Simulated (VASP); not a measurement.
VASP runs on LiCl (rock salt) share one base input (PBE GGA, plane waves, VASP's PBE PAW potentials (set 64)) and change the settings named in each case.

### INCAR
```
SYSTEM  =  LiCl
PREC  =  Accurate; ENCUT  =  520; LREAL  =  .False.
LASPH  =  .True.
EDIFF  =  1E-6; NELM  =  100; ALGO  =  Normal
ISMEAR  =  0; SIGMA  =  0.05
GGA  =  PE
ISIF  =  2
LWAVE  =  .False.; LCHARG  =  .False.
```

### KPOINTS
```
Regular mesh
0
gamma
 8 8 8
```

**POSCAR**
```
LiCl
1
    0.0000000000     2.5829500000     2.6094630000
    2.6234530000     0.0000000000     2.6094630000
    2.6234530000     2.5829500000     0.0000000000
Li Cl
1 1
Direct
  0.0000000000   0.0000000000   0.0000000000
  0.4897080000   0.5102920000   0.5102920000
```

POTCAR, in this order: Li_sv Cl (PBE.64 set). Program: vasp_std.

```csv
change,E(σ→0) (eV/atom),pressure (GPa),gap on the mesh (eV),plane waves
base run,-3.6907,-1.08,6.06,966
ENCUT = 300,-4.0066,-3.89,6.64,436
ENCUT = 350,-3.7805,-2.89,6.34,536
ENCUT = 375,-3.7370,-2.39,6.29,594
ENCUT = 550,-3.6905,-1.06,6.06,1046
ENCUT = 575,-3.6906,-1.06,6.07,1121
ENCUT = 700,-3.6897,-1.08,6.06,1508
ENCUT = 775,-3.6893,-1.06,6.06,1767
```

Left out are runs that ran out of time, are held back, or changed the cell or the kind of run, fixed moments of cells without a moment, rows past the twelfth, gaps on odd meshes, pressures of charged cells and columns that move by less than the noise.

The compound is LiCl in the rock salt structure. The cell was not relaxed at this level, it is distorted from the ideal structure.
